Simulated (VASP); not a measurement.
VASP ran on this input.

**INCAR**
```
SYSTEM = PbI2
PREC = Accurate
ENCUT = 400
EDIFF = 1E-6
NELM = 100
ALGO = Normal
LREAL = .FALSE.
LASPH = .TRUE.
ISMEAR = 0
SIGMA = 0.05
GGA = PE
LMAXMIX = 4
LWAVE = .FALSE.
LCHARG = .FALSE.
ISIF = 2
IBRION = 0
NSW = 3
TEBEG = 300
```

File POSCAR:
```
PbI2
1
    2.2800000000    -3.9490760000     0.0000000000
    2.2800000000     3.9490760000     0.0000000000
    0.0000000000     0.0000000000     6.9800000000
Pb I
1 2
Direct
  0.0000000000   0.0000000000   0.0000000000
  0.3333330000   0.6666670000   0.2680000000
  0.6666670000   0.3333330000   0.7320000000
```

**KPOINTS**
```
Automatic mesh
0
Gamma
4 4 3
0 0 0
```

POTCAR, in this order: Pb_d I (PBE.64 set). Program: vasp_std.

Output

### Question
Read the log: what went wrong, and how is it fixed?

### Answer
The cause: molecular dynamics (IBRION = 0) was asked for without POTIM. VASP stops with an error: Fatal error! IBRION=0, but no entry for POTIM on file INCAR. MUST be specified! ----> I REFUSE TO CONTINUE WITH THIS SICK JOB ... BYE!!! <---- To mend it, set POTIM to the time step in fs (1 to 2 fs suits most solids). The plain static run on this cell (PBE GGA, plane waves, VASP's PBE PAW potentials (set 64)) converges, and its OSZICAR ends with
```
   1 F= -.85548427E+01 E0= -.85548427E+01  d E =-.833593E-11
```

The compound is PbI2 in the 1T layered structure. The cell was not relaxed at this level.
